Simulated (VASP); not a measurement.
All values below come from LDA (Ceperley-Alder, Perdew-Zunger), VASP's LDA PAW potentials (set 64) (plane waves; VASP).

VASP ran on this input.

KPOINTS:
```
Automatic mesh
0
Gamma
8 8 5
0 0 0
```

**POSCAR**
```
ZnO
1
    1.5455589996    -2.6769871334    -0.0000000000
    1.5455589996     2.6769871334     0.0000000000
    0.0000000000     0.0000000000     4.9970500081
Zn O
2 2
Direct
  0.6666670000   0.3333330000   0.5018156650
  0.3333330000   0.6666670000   0.0018156650
  0.6666670000   0.3333330000   0.8801843350
  0.3333330000   0.6666670000   0.3801843350
```

### INCAR
```
SYSTEM = ZnO
PREC = Accurate; ENCUT = 620; LREAL = .FALSE.
LASPH = .TRUE.
EDIFF = 1E-6; NELM = 100; ALGO = Normal
LMAXMIX = 4
ISMEAR = 0; SIGMA = 0.05
IBRION = 2; NSW = 40; ISIF = 3
EDIFFG = -0.02; PSTRESS = 200
LWAVE = .FALSE.; LCHARG = .FALSE.
```

POTCAR, in this order: Zn O (LDA.64 set). Program: vasp_std.

Question: Predict the energy per atom (σ→0).

Answer: 
The energy per atom (σ→0) comes out as -5.227 eV/atom.

**OSZICAR**
```
...
       N       E                     dE             d eps       ncg     rms          rms(c)
DAV:   1    -0.209106718699E+02   -0.15305E-01   -0.36197E-02  1526   0.391E+00    0.356E-01
DAV:   2    -0.209085465003E+02    0.21254E-02   -0.82124E-03  1568   0.211E+00    0.145E-01
DAV:   3    -0.209083499103E+02    0.19659E-03   -0.18202E-04  1882   0.270E-01    0.778E-02
DAV:   4    -0.209082738909E+02    0.76019E-04   -0.82276E-05  2384   0.168E-01    0.101E-02
DAV:   5    -0.209082737565E+02    0.13445E-06   -0.18102E-05  1356   0.416E-02    0.650E-03
DAV:   6    -0.209082732194E+02    0.53711E-06   -0.28302E-06  1106   0.139E-02
   3 F= -.15750753E+02 E0= -.15750753E+02  d E =-.186208E-04
```

The compound is ZnO in the wurtzite structure. This run relaxes it under an external pressure of 20 GPa, where wurtzite is only metastable and rocksalt is the stable phase. With PSTRESS set, F and E0 in the last line of OSZICAR include the PV term, so they are enthalpies per cell; the energy per atom given above leaves that term out. Symmetry was kept, so distortions that lower it aren't found.
